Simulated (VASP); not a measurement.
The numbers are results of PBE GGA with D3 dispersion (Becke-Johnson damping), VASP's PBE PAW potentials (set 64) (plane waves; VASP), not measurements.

VASP ran on this input.

KPOINTS_OPT:
```
k-points along high-symmetry lines
15
Line-mode
Reciprocal
  0.000000   0.000000   0.000000 ! GAMMA
  0.500000   0.000000   0.000000 ! M

  0.500000   0.000000   0.000000 ! M
  0.333333   0.333333   0.000000 ! K

  0.333333   0.333333   0.000000 ! K
  0.000000   0.000000   0.000000 ! GAMMA
```

### INCAR
```
! general
SYSTEM   =  TiS2 monolayer
PREC     =  Accurate
ENCUT    =  400
LREAL    =  .False.
LASPH    =  .True.
ISYM     =  0

! electronic loop
EDIFF    =  1E-6
NELM     =  100
ALGO     =  Normal
LMAXMIX  =  4

! smearing
ISMEAR   =  1
SIGMA    =  0.1

! functional
GGA      =  PE
IVDW     =  12

! ions
ISIF     =  2

! output
LWAVE    =  .False.
LCHARG   =  .False.
LORBIT   =  11
LVHAR    =  .True.

! other
LDIPOL   =  .True.
IDIPOL   =  3
DIPOL    =  0.5 0.5 0.5
EFIELD   =  0.2
```

**KPOINTS**
```
Automatic mesh
0
Gamma
18 18 1
0 0 0
```

POSCAR:
```
TiS2 monolayer
1
    3.3652947381    -0.0000000000    -0.0000000000
   -1.6826473690     2.9144310330    -0.0000000000
   -0.0000000000    -0.0000000000    19.3541414148
S Ti
2 1
Direct
  0.6666670000   0.3333330000   0.4257973825
  0.3333330000   0.6666670000   0.5742026175
  0.0000000000   0.0000000000   0.5000000000
```

POTCAR, in this order: S Ti_sv (PBE.64 set). Program: vasp_std.

What VASP printed:

**OSZICAR**
```
       N       E                     dE             d eps       ncg     rms          rms(c)
DAV:   1     0.160907010248E+03    0.16091E+03   -0.10471E+04  6528   0.101E+03
DAV:   2    -0.685128537290E+00   -0.16159E+03   -0.15957E+03  6960   0.274E+02
DAV:   3    -0.226698047034E+02   -0.21985E+02   -0.21652E+02  9368   0.916E+01
DAV:   4    -0.236558561341E+02   -0.98605E+00   -0.98570E+00  7352   0.186E+01
DAV:   5    -0.237255664050E+02   -0.69710E-01   -0.69709E-01  8392   0.395E+00    0.150E+01
DAV:   6    -0.209365487650E+02    0.27890E+01   -0.39523E+01  7392   0.525E+01    0.111E+01
DAV:   7    -0.202913150200E+02    0.64523E+00   -0.20780E+01  7480   0.335E+01    0.595E+00
DAV:   8    -0.200685880059E+02    0.22273E+00   -0.55527E+00  6512   0.186E+01    0.341E+00
DAV:   9    -0.199495206116E+02    0.11907E+00   -0.70598E-01  6608   0.680E+00    0.897E-01
DAV:  10    -0.199449374779E+02    0.45831E-02   -0.40007E-02  7344   0.148E+00    0.517E-01
DAV:  11    -0.199451375300E+02   -0.20005E-03   -0.64243E-03  6744   0.577E-01    0.374E-01
DAV:  12    -0.199428026058E+02    0.23349E-02   -0.92786E-03  7112   0.700E-01    0.857E-02
DAV:  13    -0.199426839118E+02    0.11869E-03   -0.17468E-03  8024   0.251E-01    0.472E-02
DAV:  14    -0.199426817287E+02    0.21831E-05   -0.42689E-04  6504   0.141E-01    0.281E-02
DAV:  15    -0.199427934266E+02   -0.11170E-03   -0.92707E-05  6552   0.469E-02    0.145E-02
DAV:  16    -0.199430438341E+02   -0.25041E-03   -0.68209E-05  6344   0.451E-02    0.167E-02
DAV:  17    -0.199431098805E+02   -0.66046E-04   -0.65345E-05  7456   0.557E-02    0.115E-02
DAV:  18    -0.199431357417E+02   -0.25861E-04   -0.17445E-05  6536   0.298E-02    0.460E-03
DAV:  19    -0.199431622993E+02   -0.26558E-04   -0.64564E-06  5496   0.970E-03    0.529E-03
DAV:  20    -0.199431751833E+02   -0.12884E-04   -0.19750E-06  4744   0.961E-03    0.293E-03
DAV:  21    -0.199431996503E+02   -0.24467E-04   -0.19270E-06  4896   0.535E-03    0.223E-03
DAV:  22    -0.199432087359E+02   -0.90856E-05   -0.55583E-07  4440   0.416E-03    0.567E-04
DAV:  23    -0.199432152977E+02   -0.65618E-05   -0.36164E-07  4320   0.260E-03    0.970E-04
DAV:  24    -0.199432165704E+02   -0.12727E-05   -0.52853E-08  3544   0.147E-03    0.432E-04
DAV:  25    -0.199432176941E+02   -0.11237E-05   -0.67716E-08  3848   0.836E-04    0.112E-04
DAV:  26    -0.199432177251E+02   -0.31089E-07   -0.39018E-09  2672   0.312E-04
   1 F= -.20778292E+02 E0= -.20778416E+02  d E =0.370143E-03
       N       E                     dE             ncg
```

File OUTCAR:
```
------------------------ aborting loop because EDIFF is reached ----------------------------------------
 Edisp (eV)   -0.83507
  FORCE on cell =-STRESS in cart. coord.  units (eV):
  Direction    XX          YY          ZZ          XY          YZ          ZX
  --------------------------------------------------------------------------------------
  Total      -0.00160    -0.00161    -0.20867    -0.00001    -0.00002     0.00003
  in kB      -0.01348    -0.01363    -1.76125    -0.00010    -0.00016     0.00028
  external pressure =       -0.60 kB  Pullay stress =        0.00 kB
  volume of cell :      189.82
      direct lattice vectors                 reciprocal lattice vectors
     3.365294738  0.000000000  0.000000000     0.297150793  0.171560073  0.000000000
    -1.682647369  2.914431033  0.000000000     0.000000000  0.343120145  0.000000000
     0.000000000  0.000000000 19.354141415     0.000000000  0.000000000  0.051668528
  FREE ENERGIE OF THE ION-ELECTRON SYSTEM (eV)
  ---------------------------------------------------
  free  energy   TOTEN  =       -20.7782924833 eV

  energy  without entropy=      -20.7786626267  energy(sigma->0) =      -20.77841586

 total charge

# of ion       s       p       d       tot
------------------------------------------
    1        1.357   2.376   0.000   3.733
    2        1.356   2.381   0.000   3.737
    3        2.190   6.200   1.809  10.199
--------------------------------------------------
tot          4.903  10.957   1.809  17.668
```
(Selected blocks of OUTCAR.)

**OUTCAR**
```
 val. band max:       -2.4883925322   @ k =  -0.0556   0.0556   0.0000

 cond. band min:      -2.3481250671   @ k =   0.5000   0.5000   0.0000


 Fermi energy:        -2.3637891024

 k-point     1 :       0.0000    0.0000    0.0000
  band No.  band energies     occupation
      1     -59.9874      2.00000
      2     -36.2273      2.00000
      3     -36.1689      2.00000
      4     -36.1689      2.00000
      5     -15.9814      2.00000
      6     -14.7866      2.00000
      7      -7.0609      2.00000
      8      -5.0445      2.00000
      9      -5.0445      2.00000
     10      -3.8794      2.00000
     11      -2.2398     -0.07084
     12      -2.2397     -0.07084
     13      -1.8636     -0.00000
     14      -1.8636     -0.00000
     15      -1.3153     -0.00000
     16       1.3230      0.00000

 k-point     2 :       0.0556    0.0000    0.0000
  band No.  band energies     occupation
      1     -59.9869      2.00000
      2     -36.2264      2.00000
      3     -36.1733      2.00000
      4     -36.1699      2.00000
      5     -15.9437      2.00000
      6     -14.7732      2.00000
      7      -7.0175      2.00000
      8      -5.1886      2.00000
      9      -5.0315      2.00000
     10      -3.7604      2.00000
     11      -2.6457      2.00050
     12      -2.4884      2.07078
     13      -1.7254     -0.00000
     14      -1.6223     -0.00000
     15      -1.2246     -0.00000
     16       1.1738      0.00000

 k-point     3 :       0.0000    0.0556    0.0000
  band No.  band energies     occupation
      1     -59.9869      2.00000
      2     -36.2264      2.00000
      3     -36.1733      2.00000
      4     -36.1699      2.00000
      5     -15.9437      2.00000
      6     -14.7732      2.00000
      7      -7.0175      2.00000
      8      -5.1886      2.00000
      9      -5.0315      2.00000
     10      -3.7604      2.00000
     11      -2.6457      2.00050
     12      -2.4884      2.07078
     13      -1.7254     -0.00000
...
```

The cell holds a wide vacuum, so values per volume refer to the whole cell. The sign of EFIELD follows VASP, where electrons move along the field's direction.

The cell is a sheet with vacuum, built from a generated structure.
